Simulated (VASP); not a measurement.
Write the native input for VASP 6.6.1 that does the following.

| Quantity | Value |
| --- | --- |
| Task | single point |
| Functional | PBE |
| Potentials or basis | VASP PAW PBE potentials, release 64 (Ca_sv, As, N, Y_sv, Rb_sv, S) |
| Cutoff | 520 eV |
| k mesh | 4 × 4 × 1 |
| Occupations | fermi-dirac, width 0.1 eV |
| Spin | no spin polarisation |
| Dipole correction | no |
| Further INCAR settings | ALGO = Fast; EDIFF = 1e-06; NBANDS = 56 |

The structure of Rb2CaY2AsS4N2 (an interface model) lies in POSCAR:

```
Rb2CaY2AsS4N2
1.0
   -3.9388180000     -0.0650560000     -0.0247150000
    2.0257480000      3.6275030000     -0.0031240000
   -0.1220420000      0.0882740000    -19.5552050000
Ca As N Y Rb S
1 1 2 2 2 4
Direct
    0.3264201433      0.5797364357      0.8355679948
    0.0232841634      0.9489688002      0.9524390541
    0.5802094529      0.1657895110      0.8107727941
    0.3862519205      0.1313387877      0.8630985194
    0.3798170644      0.9289309229      0.5060116138
    0.7876869455      0.6181356090      0.1256653797
    0.7591755783      0.5994348382      0.6815398939
    0.0728555034      0.2959501261      0.3086380750
    0.7729140385      0.6237883391      0.4295673052
    0.0626078076      0.2873071033      0.0549157680
    0.0765949770      0.2230519931      0.5810905659
    0.4596200112      0.9488651913      0.2055045824
```

The cell was built by a generator and needn't be a form met in nature.

These files were run (other wordings do the same):

INCAR

```
PREC = Accurate ; ENCUT = 520
EDIFF = 1E-6 ; ISMEAR = -1
SIGMA = 0.1 ; LREAL = F
LASPH = T ; NELM = 100
ALGO = Fast ; ISIF = 2
LWAVE = F ; LCHARG = F
GGA = PE ; NBANDS = 56
```

KPOINTS

```
regular mesh
0
Gamma
  4 4 1
```

Potentials or basis: VASP PAW PBE potentials, release 64 (Ca_sv, As, N, Y_sv, Rb_sv, S).

The run is started by

```sh
$ cat potpaw_PBE.64/Ca_sv/POTCAR potpaw_PBE.64/As/POTCAR potpaw_PBE.64/N/POTCAR potpaw_PBE.64/Y_sv/POTCAR potpaw_PBE.64/Rb_sv/POTCAR potpaw_PBE.64/S/POTCAR > POTCAR
$ mpirun -np 1 vasp_std > vasp.out
```

It gave:

| Property | Result |
| --- | --- |
| Pressure | 6.0 GPa |
| Largest force | 4.886 eV/Å |
| Band gap on the k mesh | none (metal or under the smearing width) |

Caveat: the k mesh is coarse (spacing up to 0.46 Å⁻¹), so the values aren't converged; the standard files for N, O and F lose accuracy on very short bonds.

Run time: 17 min on 1 thread of Intel(R) Xeon(R) Platinum 8488C (Sapphire Rapids), with other jobs on the host, peak memory 0.5 GiB.
